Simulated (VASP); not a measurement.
Consider the following.

```xyz
12
Lattice="3.3818 0.0000 0.0000 0.0000 3.3818 0.0000 0.0000 0.0000 29.6115" Properties=species:S:1:pos:R:3 pbc="T T T"
Cd     0.0000     1.6909     8.8373
Cd     1.6909     0.0000    11.2101
Cd     0.0000     1.6909    13.6092
Cd     1.6909     0.0000    16.0022
Cd     0.0000     1.6909    18.4014
Cd     1.6909     0.0000    20.7741
O      0.0000     1.6909    11.2185
O      1.6909     0.0000     8.8248
O      0.0000     1.6909    16.0005
O      1.6909     0.0000    13.6109
O      0.0000     1.6909    20.7866
O      1.6909     0.0000    18.3929
```

Method: PBE GGA, VASP's PBE PAW potentials (set 64) (plane waves; VASP). Numerical set-up: PREC = Normal, 450 eV cut-off, 6×6×1 Γ-centred mesh, Gaussian smearing of 0.050 eV, potentials Cd O.

Task: What does the run give for the energy per atom (σ→0), band gap (on the k-mesh) with the smallest direct gap where there is one?

Result: 
| Property | Value |
|---|---|
| band gap (on the k-mesh) | none (metal, semimetal or under 0.01 eV) |
| energy per atom (σ→0) | -3.801 eV/atom |

The absolute energy has meaning only against runs of the same code, potentials and settings.

The cell is a thin slab with vacuum, built from CdO (rock salt): (100) face.
